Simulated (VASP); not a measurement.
A 63-atom supercell of GaAs (zinc blende) holds Si on the As site with a neighbouring Ga vacancy in charge state -1. It is relaxed twice, with the total moment held at 1 and at 3 μB. Method: PBE GGA, VASP's PBE PAW potentials (set 64) (plane waves; VASP). Run with PREC = Normal, LREAL = Auto, ISYM = 0, NELECT = 253.0, EDIFF = 1E-5, 400 eV cut-off, 1×1×1 Γ-centred mesh, Gaussian smearing of 0.050 eV, potentials Ga As Si.

The cell is charged, with a uniform compensating background. The supercell is sampled at Γ alone, which is coarse: total energies, pressure and levels can be off, energies of defects by several tenths of an eV.

Problem. Which spin state lies lower in this cell at Γ alone, and by how much?

Solution. The state with 1 μB lies lower, by 0.09 eV. This is less than the error that sampling at Γ alone can bring, and the 1 μB state has nearly degenerate levels that the smearing fills in part, so the order isn't settled for the isolated defect.

The cell is a supercell with a defect, built from GaAs (zinc blende).
